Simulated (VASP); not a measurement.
# Al₃₁N₃₂: zero-field splitting by spin-spin coupling

Al₃₁N₃₂, defect, 63 atoms in the cell. PBE, spin-spin zero-field splitting; PAW potentials Al, N (PBE set).

Spin moment (muB): 3.

## Input

INCAR.step1:
```
SYSTEM = Al31N32
PREC     = Normal         ! precision mode
ENCUT    = 400            ! plane-wave cutoff, eV
EDIFF    = 1E-6           ! SCF threshold, eV
NELM     = 200            ! most SCF steps
ALGO     = Normal         ! electronic algorithm
ISMEAR   = 0              ! smearing method
SIGMA    = 0.01           ! smearing width, eV
LREAL    = Auto         
LASPH    = .TRUE.         ! aspherical terms in the spheres
LMAXMIX  = 4              ! l up to which the mixer works
LORBIT   = 11             ! projections on sites
LWAVE    = .TRUE.         ! write WAVECAR
LCHARG   = .FALSE.        ! write CHGCAR
GGA      = PE             ! functional
ISYM     = 0            
ISPIN    = 2              ! spin polarisation
MAGMOM   = 0.0476 0.0476 0.0476 0.0476 0.0476 0.0476 0.0476 0.0476 0.0476 0.0476 0.0476 0.0476 0.0476 0.0476 0.0476 0.0476 0.0476 0.0476 0.0476 0.0476 0.0476 0.0476 0.0476 0.0476 0.0476 0.0476 0.0476 0.0476 0.0476 0.0476 0.0476 0.0476 0.0476 0.0476 0.0476 0.0476 0.0476 0.0476 0.0476 0.0476 0.0476 0.0476 0.0476 0.0476 0.0476 0.0476 0.0476 0.0476 0.0476 0.0476 0.0476 0.0476 0.0476 0.0476 0.0476 0.0476 0.0476 0.0476 0.0476 0.0476 0.0476 0.0476 0.0476 ! initial moments
NBANDS   = 150            ! bands
IBRION   = 2              ! ionic algorithm
NSW      = 80             ! ionic steps
EDIFFG   = -0.01          ! ionic threshold
NUPDOWN  = 3              ! fixed moment
```

INCAR.step2, as INCAR.step1 but for:
```
- LREAL = Auto
- LASPH = .TRUE.
- LWAVE = .TRUE.
- LCHARG = .FALSE.
- ISYM = 0
- IBRION = 2
- NSW = 80
- EDIFFG = -0.01
+ ISYM = 3
+ LASPH = .True.
+ LCHARG = .False.
+ LDMATRIX = .True.
+ LREAL = .False.
+ LWAVE = .False.
+ PRECFOCK = Fast
```

KPOINTS:
```
k-points
0
Gamma
  1 1 1
```

POSCAR.step1:
```
Al31N32
1.0
    8.8000000000      0.0000000000      0.0000000000
    0.0000000000      8.8000000000      0.0000000000
    0.0000000000      0.0000000000      8.8000000000
Al N
31 32
Direct
   -0.0013903800      0.2513366700      0.2519294800
    0.2504785500      0.0008695600      0.2514541300
    0.2492383000      0.2504743300     -0.0010091000
   -0.0007855100     -0.0007176800      0.4998337900
    0.0001702000      0.2505261700      0.7483512400
    0.2523031500      0.0013449200      0.7508449600
    0.2495834900      0.2498962400      0.5006376900
    0.0004789100      0.4980442500      0.0008628200
    0.0033957400      0.7478485300      0.2511587200
    0.2504301200      0.4998699800      0.2515988800
    0.2486209100      0.7501898800      0.0017067700
   -0.0002296600      0.4995122000      0.5001340700
   -0.0005190400      0.7518058700      0.7489410800
    0.2510192400      0.4985378600      0.7507813300
    0.2498775000      0.7469827700      0.4999930200
    0.4987536500     -0.0005190700      0.0017972200
    0.4986947900      0.2487614200      0.2516828200
    0.7501354500      0.0018008300      0.2503779600
    0.7489692400      0.2499225400      0.0014365100
    0.5010994400      0.0000010400      0.5000569800
    0.4998685200      0.2493242400      0.7522566800
    0.7500084000     -0.0013214900      0.7494427100
    0.7508486600      0.2507495000      0.4998397700
    0.4992190300      0.5000279300     -0.0019553300
    0.4984790400      0.7509334100      0.2494400400
    0.7504380500      0.5014234000      0.2507589900
    0.7500240800      0.7524863400      0.0007801100
    0.4995858400      0.5008553400      0.5004765300
    0.4990000200      0.7500852400      0.7498072500
    0.7477027800      0.4997985800      0.7496692600
    0.7494879100      0.7480783000      0.4995856200
    0.1249536300      0.1251190900      0.1236734500
    0.1257388900      0.3735799200      0.3747385900
    0.3765246100      0.1241911800      0.3744034100
    0.3762538100      0.3745514600      0.1246531200
    0.1252583600      0.1262254800      0.6224265600
    0.1240327600      0.3738239600      0.8737336200
    0.3740025200      0.1240209700      0.8753513800
    0.3739634900      0.3751427100      0.6254675200
    0.1241499400      0.6251521300      0.1269062700
    0.1253750600      0.8742579800      0.3749244100
    0.3739341600      0.6253149300      0.3760027800
    0.3740477900      0.8747568800      0.1262923800
    0.1244221800      0.6252183000      0.6238112100
    0.1240491100      0.8744051600      0.8774730900
    0.3745351700      0.6243977700      0.8743600100
    0.3748118200      0.8757453800      0.6252153300
    0.6273384300      0.1252429500      0.1266447800
    0.6253144400      0.3756881600      0.3733595500
    0.8748556100      0.1249216500      0.3747239100
    0.8725535500      0.3760007100      0.1245600600
    0.6245021900      0.1247100300      0.6247408200
    0.6254626100      0.3735556500      0.8739420000
    0.8753302700      0.1251654400      0.8745719800
    0.8743478300      0.3740517900      0.6249336900
    0.6263417400      0.6237976700      0.1267310400
    0.6259590700      0.8744852700      0.3758898600
    0.8733342000      0.6230323000      0.3735343400
    0.8745343800      0.8746302200      0.1244146100
    0.6251129800      0.6225736900      0.6255629000
    0.6233871600      0.8742490300      0.8745308500
    0.8736861200      0.6234420500      0.8738567300
    0.8749864500      0.8756704300      0.6256411800
```

Commands (each step's output is kept before the next begins):
```
cat potpaw_PBE.64/Al/POTCAR potpaw_PBE.64/N/POTCAR > POTCAR
cp INCAR.step1 INCAR
cp POSCAR.step1 POSCAR
mpirun -np 4 vasp_gam > vasp.out
cp CONTCAR POSCAR
rm WAVECAR CHG
cp INCAR.step2 INCAR
mpirun -np 4 vasp_gam > vasp.out
```

## Result

- D (MHz): 4
- D (cm^-1): 0.000
- E (MHz): 1

Limits: The ideal site is cubic, where D and E vanish by symmetry, so these values show only what distortion is left; the spin-orbit part of D isn't included; other total spins weren't compared; the defect repeats every 8.8 Å, so neighbours still act on it.

VASP 6.6.1 took 290 s on 4 cores (Intel Xeon 6975P-C (Granite Rapids)), a shared host.
